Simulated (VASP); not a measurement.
These are PBEsol GGA, VASP's PBE PAW potentials (set 64) (plane waves; VASP) values and carry that method's errors.

Input for VASP

### KPOINTS
```
Regular mesh
0
G
  5 7 4
```

INCAR:
```
# general
SYSTEM  = TiAu
PREC    = Accurate
ENCUT   = 300
LREAL   = .FALSE.
LASPH   = .TRUE.

# electronic loop
EDIFF   = 1E-6
NELM    = 100
ALGO    = Normal
LMAXMIX = 6

# smearing
ISMEAR  = -1
SIGMA   = 0.05

# functional
GGA     = PS

# spin
ISPIN   = 2

# ions
ISIF    = 2

# output
LWAVE   = .FALSE.
LCHARG  = .FALSE.
LORBIT  = 11
```

POSCAR:
```
TiAu
1
    4.5416900000     0.0000000000     0.0000000000
    0.0000000000     2.9082020000     0.0000000000
    0.0000000000     0.0000000000     4.8688450000
Ti Au
2 2
Direct
  0.2607150000  -0.0078350000   0.8105640000
  0.7313440000  -0.0125200000   0.1756490000
  0.2591190000   0.5105030000   0.3380920000
  0.7488220000   0.5098530000   0.6756960000
```

POTCAR, in this order: Ti_sv Au (PBE.64 set). Program: vasp_std. The INCAR's line for the spin-polarised start is left out here.

The resulting files:

OSZICAR:
```
       N       E                     dE             d eps       ncg     rms          rms(c)
DAV:   1     0.410080850663E+03    0.41008E+03   -0.17071E+04  7984   0.135E+03
DAV:   2     0.176060536361E+02   -0.39247E+03   -0.37860E+03  8288   0.424E+02
DAV:   3    -0.270343394870E+02   -0.44640E+02   -0.43511E+02 13780   0.127E+02
DAV:   4    -0.295581409431E+02   -0.25238E+01   -0.25003E+01 10188   0.274E+01
DAV:   5    -0.296871942281E+02   -0.12905E+00   -0.12889E+00 11740   0.532E+00    0.189E+01
DAV:   6    -0.262980197023E+02    0.33892E+01   -0.11798E+01  9464   0.285E+01    0.724E+00
DAV:   7    -0.261820863538E+02    0.11593E+00   -0.16929E+00 10732   0.102E+01    0.479E+00
DAV:   8    -0.262496447322E+02   -0.67558E-01   -0.11873E+00 11468   0.760E+00    0.420E+00
DAV:   9    -0.261350165868E+02    0.11463E+00   -0.54714E-01 11280   0.482E+00    0.201E+00
DAV:  10    -0.261287748690E+02    0.62417E-02   -0.36499E-02 10444   0.179E+00    0.474E-01
DAV:  11    -0.261290001886E+02   -0.22532E-03   -0.35612E-03 11424   0.416E-01    0.787E-02
DAV:  12    -0.261289835597E+02    0.16629E-04   -0.30717E-04 11268   0.143E-01    0.419E-02
DAV:  13    -0.261290031611E+02   -0.19601E-04   -0.77444E-05 11756   0.750E-02    0.227E-02
DAV:  14    -0.261290042380E+02   -0.10769E-05   -0.16657E-05 10288   0.293E-02    0.934E-03
DAV:  15    -0.261290040799E+02    0.15808E-06   -0.20651E-06  6948   0.129E-02
   1 F= -.26129004E+02 E0= -.26114244E+02  d E =-.295199E-01  mag=     1.3342
```

OUTCAR:
```
------------------------ aborting loop because EDIFF is reached ----------------------------------------
  FORCE on cell =-STRESS in cart. coord.  units (eV):
  Direction    XX          YY          ZZ          XY          YZ          ZX
  --------------------------------------------------------------------------------------
  Total        1.4209517      1.0820409      1.4169408      0.0625094      0.0710785     -0.1102163
  in kB       35.4015181     26.9579126     35.3015905      1.5573560      1.7708472     -2.7459232
  external PRESSURE =      32.5536737 kB  Pullay stress =       0.0000000 kB
  volume of cell :       64.31
      direct lattice vectors                 reciprocal lattice vectors
     4.541690000  0.000000000  0.000000000     0.220182355  0.000000000  0.000000000
     0.000000000  2.908202000  0.000000000     0.000000000  0.343855069  0.000000000
     0.000000000  0.000000000  4.868845000     0.000000000  0.000000000  0.205387520
 POSITION                                       TOTAL-FORCE (eV/Angst)
 -----------------------------------------------------------------------------------
      1.18409      2.88542      3.94651        -0.489569      0.237347      0.474279
      3.32154      2.87179      0.85521         0.799896      0.245840      0.263785
      1.17684      1.48465      1.64612        -0.902627     -0.244219     -0.921552
      3.40092      1.48276      3.28986         0.592301     -0.238968      0.183488
 -----------------------------------------------------------------------------------
    total drift:                               -0.000691      0.000367     -0.000379
  FREE ENERGIE OF THE ION-ELECTRON SYSTEM (eV)
  ---------------------------------------------------
  free  energy   TOTEN  =       -26.1290040799 eV

  energy  without entropy=      -26.0994841999  energy(sigma->0) =      -26.11424414

 total charge

# of ion       s       p       d       tot
------------------------------------------
    1        2.194   6.130   1.905  10.229
    2        2.191   6.125   1.894  10.210
    3        0.725   0.559   8.567   9.852
    4        0.726   0.566   8.565   9.858
--------------------------------------------------
tot          5.837  13.381  20.931  40.149

 magnetization (x)

# of ion       s       p       d       tot
------------------------------------------
    1        0.007   0.013   0.508   0.529
    2        0.008   0.014   0.505   0.526
    3       -0.007  -0.005   0.017   0.005
    4       -0.007  -0.004   0.023   0.012
--------------------------------------------------
tot          0.001   0.019   1.053   1.072
```
(Selected blocks of OUTCAR.)

At this cut-off the stress carries a Pulay error, which pulls relaxed volumes low. The run starts ferromagnetic, with 1 μB on each Ti and none on Au, and stays so. It doesn't test antiferromagnetic order, which TiAu takes at low temperature, so this need not be the magnetic ground state.

The structure comes from a computed database's TiAu entry (Pmma); how it stands against other phases isn't given here. The cell was not relaxed at this level, atoms are displaced from their ideal sites. The k-mesh is coarse (spacing up to 0.32 per Å, 2π included), so the numbers may not be converged in it.
